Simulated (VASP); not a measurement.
# Te2Mo with r2SCAN: from relaxation to properties, part 5 of 6

What structure and properties does r2SCAN give Te2Mo, and how near are they to the measured ones? The start is a cell from a database of measured crystal structures.

VASP 6.6.1, plane waves and PAW; the level of theory is named at each step.

Still holding for the runs below: Spin-orbit coupling is off here; with elements this heavy it splits and shifts levels by tenths of an eV or more.

So far, gap on the k-mesh (eV): step 2 (full relaxation (r2SCAN)) 1.03; step 3 (second relaxation) 1.04; step 6 (total and projected DOS (r2SCAN)) 1.03. The relaxed cell has a = 3.559, c = 14.581 Å (conventional setting).

### Step 8. Independent-particle dielectric function (r2SCAN)

Level of this step: r2SCAN; plane waves and PAW (Te, Mo_sv) (VASP).

LOPTICS sums transitions from filled to empty bands. NBANDS is raised for it.

Contents of INCAR:

```
SYSTEM = Te2Mo
PREC = Accurate
ENCUT = 400
EDIFF = 1E-06
NELM = 100
ISMEAR = 0
SIGMA = 0.05
LREAL = .FALSE.
ALGO = Normal
METAGGA = R2SCAN
LASPH = .TRUE.
NBANDS = 74
LORBIT = 11
LWAVE = .FALSE.
LCHARG = .FALSE.
KPAR = 4
LOPTICS = .TRUE.
NEDOS = 1500
CSHIFT = 0.1
```

Contents of POSCAR:

```
Te2Mo
1.0
    3.5590825935      0.0000000000      0.0000000000
   -1.7795412968      3.0822559402      0.0000000000
    0.0000000000      0.0000000000     14.5810404468
Te Mo
4 2
Direct
    0.3333333333      0.6666666667      0.6270511572
    0.6666666667      0.3333333333      0.1270511572
    0.3333333333      0.6666666667      0.8729488428
    0.6666666667      0.3333333333      0.3729488428
    0.3333333333      0.6666666667      0.2500000000
    0.6666666667      0.3333333333      0.7500000000
```

Contents of KPOINTS:

```
Automatic mesh
0
Gamma
12 12 3
0 0 0
```

The projector-augmented-wave data sets are Te and Mo_sv (PBE family, release 64).

On the command line:

```sh
$ mpirun -np 4 vasp_std
```

What it wrote:

```text
[... set-up lines as in an earlier step ...]
 entering main loop
       N       E                     dE             d eps       ncg     rms          rms(c)
DAV:   1     0.232501673818E+03    0.23250E+03   -0.21457E+04  6056   0.523E+02
DAV:   2    -0.156492170452E+03   -0.38899E+03   -0.37178E+03  6604   0.180E+02
DAV:   3    -0.171379424267E+03   -0.14887E+02   -0.14650E+02  6712   0.332E+01
DAV:   4    -0.171560490179E+03   -0.18107E+00   -0.18100E+00  6592   0.370E+00
DAV:   5    -0.171564688311E+03   -0.41981E-02   -0.41980E-02  6576   0.537E-01    0.235E+01
DAV:   6    -0.155798588149E+03    0.15766E+02   -0.59244E+00  6048   0.992E+00    0.889E+00
DAV:   7    -0.155775531330E+03    0.23057E-01   -0.88112E-01  6116   0.328E+00    0.508E+00
DAV:   8    -0.155707895733E+03    0.67636E-01   -0.45481E-01  6306   0.265E+00    0.304E+00
DAV:   9    -0.155656375279E+03    0.51520E-01   -0.14184E-01  6348   0.122E+00    0.750E-01
DAV:  10    -0.155658513943E+03   -0.21387E-02   -0.96569E-03  6552   0.284E-01    0.419E-01
DAV:  11    -0.155658874196E+03   -0.36025E-03   -0.14506E-03  6472   0.127E-01    0.137E-01
DAV:  12    -0.155658788831E+03    0.85365E-04   -0.26353E-04  6386   0.449E-02    0.865E-02
DAV:  13    -0.155658798221E+03   -0.93898E-05   -0.41511E-05  6542   0.256E-02    0.211E-02
DAV:  14    -0.155658800100E+03   -0.18794E-05   -0.53288E-06  6012   0.665E-03    0.137E-02
DAV:  15    -0.155658800842E+03   -0.74213E-06   -0.62059E-07  5028   0.239E-03
   1 F= -.15565880E+03 E0= -.15565880E+03  d E =-.473220E-11
 optical routines
 imaginary and real dielectric function
 direction            1
 direction            2
 direction            3
```

Elapsed: 3.6 min, on 4 MPI ranks of Intel Xeon Platinum 8488C (Sapphire Rapids), shared host; peak memory 2.2 GiB.

OUTCAR, selected parts (step 8):

```text
   k-points           NKPTS =     38   k-points in BZ     NKDIM =     38   number of bands    NBANDS=     74

   NELECT =      52.0000    total number of electrons

 E-fermi :   7.3457

 k-point     1 :       0.0000    0.0000    0.0000
  band No.  band energies     occupation
    ...
     22       6.0589      2.00000
     23       6.0589      2.00000
     24       6.3115      2.00000
     25       6.4833      2.00000
     26       7.1428      2.00000
     27      10.1776      0.00000
     28      10.1776      0.00000
     29      10.2508      0.00000
     30      10.2508      0.00000
     31      10.4505      0.00000
    ...

  Total        0.0518092      0.0518092     -0.0081626     -0.0000000      0.0000000     -0.0000000
  in kB        0.5189456      0.5189456     -0.0817602     -0.0000000      0.0000000     -0.0000000
  external PRESSURE =       0.3187104 kB  Pullay stress =       0.0000000 kB

 POSITION                                       TOTAL-FORCE (eV/Angst)
 -----------------------------------------------------------------------------------
     -0.00000      2.05484      9.14306         0.000000     -0.000000      0.009527
      1.77954      1.02742      1.85254        -0.000000     -0.000000      0.009527
     -0.00000      2.05484     12.72850         0.000000     -0.000000     -0.009527
      1.77954      1.02742      5.43798        -0.000000     -0.000000     -0.009527
     -0.00000      2.05484      3.64526         0.000000      0.000000      0.000000
      1.77954      1.02742     10.93578        -0.000000     -0.000000      0.000000
 -----------------------------------------------------------------------------------
    total drift:                                0.000000     -0.000000      0.000000

  FREE ENERGIE OF THE ION-ELECTRON SYSTEM (eV)
  ---------------------------------------------------
  free  energy   TOTEN  =      -155.6588008424 eV

  energy  without entropy=     -155.6588008424  energy(sigma->0) =     -155.65880084

 plasma frequency squared (from intraband transitions) (eV^2)
  --------------------------------------------------------------------------------------
       0.000      -0.000       0.000
      -0.000       0.000       0.000
       0.000       0.000       0.000

[... 8 parts as in an earlier step ...]

[... 8 further parts left out ...]
```

These are independent-particle spectra without excitons or local fields, and fine structure depends on the mesh and on CSHIFT.

Numbers from this step:

| Item | Value |
| --- | --- |
| SCF cycles | 15 |
| bands | 74 |
| irreducible k-points | 38 |
| Fermi energy | 7.346 eV |
| pressure | 0.03187 GPa |
| conduction bottom at k | 0.3333, 0.3333, 0 |
| least direct gap at k | 0.3333, 0.3333, 0 |
| gap on the k-mesh | 1.044 eV |
| least direct gap on the k-mesh | 1.069 eV |

The imaginary dielectric function has structure finer than the step of the table below, so its rows give means over 1 eV, whole bins alone (the curve runs from 0 to 25.0 eV). Peaks (eV: height): xx 2.8: 19.5, 9.6: 5.96; zz 4.2: 20.4, 7.4: 10.0.

Imaginary dielectric function against photon energy; means over each step:

| photon energy (eV) | xx | zz |
| --- | --- | --- |
| 1 | 3.94 | 0.219 |
| 2 | 15.2 | 3.62 |
| 3 | 17.9 | 6.11 |
| 4 | 15.0 | 14.0 |
| 5 | 11.2 | 12.7 |
| 6 | 4.54 | 6.40 |
| 7 | 2.58 | 8.88 |
| 8 | 3.84 | 7.12 |
| 9 | 5.57 | 6.34 |
| 10 | 4.34 | 3.77 |
| 11 | 2.38 | 2.21 |
| 12 | 2.19 | 2.57 |
| 13 | 1.54 | 1.61 |
| 14 | 1.18 | 0.848 |
| 15 | 0.890 | 0.665 |
| 16 | 0.621 | 0.511 |
| 17 | 0.419 | 0.420 |
| 18 | 0.349 | 0.343 |
| 19 | 0.271 | 0.258 |
| 20 | 0.219 | 0.199 |
| 21 | 0.182 | 0.157 |
| 22 | 0.138 | 0.106 |
| 23 | 0.0853 | 0.0773 |
| 24 | 0.0489 | 0.0531 |

The real dielectric function by photon energy:

```csv
photon energy (eV),xx,zz
0,18.1,10.6
1,23.0,11.4
2,15.4,14.6
3,7.29,13.2
4,-1.09,16.3
5,-3.03,-1.99
6,-4.20,1.74
7,-0.884,0.155
8,2.08,-2.01
9,-0.428,-1.17
10,-2.67,-3.68
11,-1.60,-2.18
12,-1.77,-1.75
13,-1.20,-2.13
14,-1.15,-1.56
15,-0.930,-1.11
16,-0.736,-0.683
17,-0.483,-0.538
18,-0.255,-0.358
19,-0.149,-0.217
20,-0.0207,-0.0886
21,0.0986,0.0315
22,0.158,0.115
23,0.219,0.214
24,0.324,0.291
```

The mean of ε2 over directions passes 5 % of its top at 0.88 eV, against a least direct gap of 1.07 eV on this mesh; what lies under the gap is the tail of the broadening by CSHIFT.

### Step 9. Optical spectrum (r2SCAN)

LOPTICS sums transitions from filled to empty bands. The mesh is finer than in the run before.

INCAR is that of step 8.

POSCAR is that of step 8.

Contents of KPOINTS:

```
Automatic mesh
0
Gamma
13 13 3
0 0 0
```

On the command line:

```sh
$ mpirun -np 4 vasp_std
```

What it wrote:

```text
[... set-up lines as in an earlier step ...]
 entering main loop
       N       E                     dE             d eps       ncg     rms          rms(c)
DAV:   1     0.233404710104E+03    0.23340E+03   -0.21473E+04  6680   0.524E+02
DAV:   2    -0.156544197039E+03   -0.38995E+03   -0.37264E+03  7300   0.180E+02
DAV:   3    -0.171379966846E+03   -0.14836E+02   -0.14588E+02  7400   0.331E+01
DAV:   4    -0.171560494444E+03   -0.18053E+00   -0.18046E+00  7248   0.370E+00
DAV:   5    -0.171564702706E+03   -0.42083E-02   -0.42081E-02  7296   0.537E-01    0.235E+01
DAV:   6    -0.155798517124E+03    0.15766E+02   -0.58984E+00  6696   0.992E+00    0.889E+00
DAV:   7    -0.155775490035E+03    0.23027E-01   -0.84277E-01  6790   0.328E+00    0.508E+00
DAV:   8    -0.155707869872E+03    0.67620E-01   -0.45210E-01  6826   0.265E+00    0.304E+00
DAV:   9    -0.155656360409E+03    0.51509E-01   -0.13850E-01  7020   0.122E+00    0.751E-01
DAV:  10    -0.155658496464E+03   -0.21361E-02   -0.96509E-03  7246   0.284E-01    0.419E-01
DAV:  11    -0.155658857805E+03   -0.36134E-03   -0.14357E-03  7162   0.127E-01    0.137E-01
DAV:  12    -0.155658772333E+03    0.85473E-04   -0.26336E-04  7004   0.450E-02    0.860E-02
DAV:  13    -0.155658781781E+03   -0.94477E-05   -0.41606E-05  7318   0.256E-02    0.212E-02
DAV:  14    -0.155658783642E+03   -0.18612E-05   -0.53619E-06  6612   0.668E-03    0.135E-02
DAV:  15    -0.155658784387E+03   -0.74539E-06   -0.63154E-07  5526   0.241E-03
   1 F= -.15565878E+03 E0= -.15565878E+03  d E =-.394821E-11
 optical routines
 imaginary and real dielectric function
 direction            1
 direction            2
 direction            3
```

Elapsed: 4.5 min, on 4 MPI ranks; peak memory 2.3 GiB.

Parts of OUTCAR (step 9):

```text
   k-points           NKPTS =     42   k-points in BZ     NKDIM =     42   number of bands    NBANDS=     74

   NELECT =      52.0000    total number of electrons

 E-fermi :   7.3457

 k-point     4 :       0.2308    0.0000    0.0000
  band No.  band energies     occupation
    ...
     22       5.7651      2.00000
     23       5.8039      2.00000
     24       6.2393      2.00000
     25       6.3803      2.00000
     26       6.4357      2.00000
     27       8.6233      0.00000
     28       9.0948      0.00000
     29       9.2692      0.00000
     30       9.3126      0.00000
     31       9.4981      0.00000
    ...

  Total        0.0521590      0.0521590     -0.0082742     -0.0000000      0.0000000      0.0000000
  in kB        0.5224495      0.5224495     -0.0828783     -0.0000000      0.0000000      0.0000000
  external PRESSURE =       0.3206736 kB  Pullay stress =       0.0000000 kB

 POSITION                                       TOTAL-FORCE (eV/Angst)
 -----------------------------------------------------------------------------------
     -0.00000      2.05484      9.14306         0.000000     -0.000000      0.009564
      1.77954      1.02742      1.85254         0.000000     -0.000000      0.009564
     -0.00000      2.05484     12.72850         0.000000     -0.000000     -0.009564
      1.77954      1.02742      5.43798         0.000000     -0.000000     -0.009564
     -0.00000      2.05484      3.64526        -0.000000      0.000000     -0.000000
      1.77954      1.02742     10.93578         0.000000     -0.000000     -0.000000
 -----------------------------------------------------------------------------------
    total drift:                                0.000000     -0.000000      0.000000

  FREE ENERGIE OF THE ION-ELECTRON SYSTEM (eV)
  ---------------------------------------------------
  free  energy   TOTEN  =      -155.6587843871 eV

  energy  without entropy=     -155.6587843871  energy(sigma->0) =     -155.65878439

 plasma frequency squared (from intraband transitions) (eV^2)
  --------------------------------------------------------------------------------------
       0.000      -0.000       0.000
      -0.000       0.000      -0.000
       0.000       0.000       0.000

[... 13 parts as in an earlier step ...]

[... 3 further parts left out ...]
```

This step gave:

* irreducible k-points: 42
* pressure: 0.03207 GPa
* conduction bottom at k: 0.2308, 0.1538, 0
* least direct gap at k: 0.3077, 0.3077, 0
* gap on the k-mesh: 1.032 eV
* least direct gap on the k-mesh: 1.160 eV

The imaginary dielectric function by photon energy; read off at these points:

| photon energy (eV) | xx | zz |
| --- | --- | --- |
| 0.00 | 0 | 0 |
| 0.50 | 0.381 | 0.0694 |
| 1.00 | 2.13 | 0.178 |
| 1.50 | 9.44 | 0.555 |
| 1.82 | 17.7 | 1.99 |
| 2.00 | 16.3 | 3.81 |
| 2.30 | 16.8 | 5.41 |
| 2.50 | 15.2 | 5.37 |
| 2.84 | 20.4 | 5.13 |
| 3.00 | 18.6 | 5.24 |
| 3.38 | 17.9 | 7.40 |
| 3.50 | 17.0 | 8.14 |
| 4.00 | 15.5 | 14.9 |
| 4.19 | 14.3 | 20.5 |
| 4.50 | 11.1 | 16.2 |
| 5.00 | 12.9 | 15.4 |
| 5.50 | 8.08 | 7.18 |
| 6.00 | 4.06 | 6.07 |
| 6.50 | 2.87 | 8.03 |
| 7.00 | 2.55 | 9.26 |
| 7.50 | 2.38 | 8.23 |
| 8.00 | 3.75 | 7.40 |
| 8.50 | 5.54 | 5.74 |
| 9.00 | 5.58 | 6.74 |
| 9.50 | 6.13 | 5.43 |
| 10.00 | 4.08 | 3.70 |
| 10.50 | 2.91 | 2.53 |
| 11.00 | 2.43 | 2.02 |
| 11.50 | 2.75 | 2.16 |
| 12.00 | 1.77 | 2.98 |
| 12.50 | 1.65 | 2.01 |
| 13.00 | 1.72 | 1.67 |
| 13.50 | 1.48 | 1.04 |
| 14.00 | 1.09 | 0.816 |
| 14.50 | 0.980 | 0.723 |
| 15.00 | 0.923 | 0.653 |
| 15.50 | 0.792 | 0.521 |
| 16.00 | 0.592 | 0.528 |
| 16.50 | 0.479 | 0.494 |
| 17.00 | 0.447 | 0.402 |
| 17.50 | 0.379 | 0.381 |
| 18.00 | 0.353 | 0.357 |
| 18.50 | 0.305 | 0.280 |
| 19.00 | 0.255 | 0.255 |
| 19.50 | 0.237 | 0.235 |
| 20.00 | 0.233 | 0.206 |
| 20.50 | 0.213 | 0.164 |
| 21.00 | 0.181 | 0.156 |
| 21.50 | 0.169 | 0.130 |
| 22.00 | 0.135 | 0.105 |
| 22.50 | 0.108 | 0.0890 |
| 23.00 | 0.0860 | 0.0775 |
| 23.50 | 0.0708 | 0.0675 |
| 24.00 | 0.0490 | 0.0505 |
| 24.50 | 0.0384 | 0.0397 |

The real dielectric function by photon energy:

```
photon energy (eV)       xx       zz
                 0     18.1     10.6
                 1     23.1     11.4
                 2     15.2     15.1
                 3     6.38     12.8
                 4   -0.733     16.6
                 5    -2.67    -2.17
                 6    -4.08     1.95
                 7   -0.889    0.222
                 8     2.01    -2.21
                 9   -0.187    -1.21
                10    -2.57    -3.63
                11    -1.41    -2.11
                12    -1.47    -1.69
                13    -1.28    -2.25
                14    -1.19    -1.54
                15   -0.895    -1.13
                16   -0.776   -0.706
                17   -0.480   -0.518
                18   -0.340   -0.398
                19   -0.151   -0.226
                20  -0.0223  -0.0828
                21   0.0797   0.0377
                22    0.139    0.129
                23    0.234    0.220
                24    0.318    0.296
```

This mesh misses the point of the least direct gap (1.07 eV in the band run), so the true onset lies lower. The mean of ε2 over directions passes 5 % of its top at 0.88 eV, against a least direct gap of 1.16 eV on this mesh; what lies under the gap is the tail of the broadening by CSHIFT.

(Part 5 of 6 ends here.)

[Lines on the potential files, build, host, timing and source positions are cut from VASP's logs without a mark.]

[Logs are printed without paths, hosts, clocks, repeated set-up lines and the standing remarks that a program may print on its own settings, such as how far it seeks lower states.]

[Hosts, paths, dates, database ids (printed as entryN), source tags and the programs' standing remarks are cut or masked in the printed files.]

[A measured line is paired with the nearest computed mode of its activity, which favours agreement.]

[In band tables of VASP the shares of atoms and orbitals are scaled to a sum of 1 inside the atoms' spheres.]
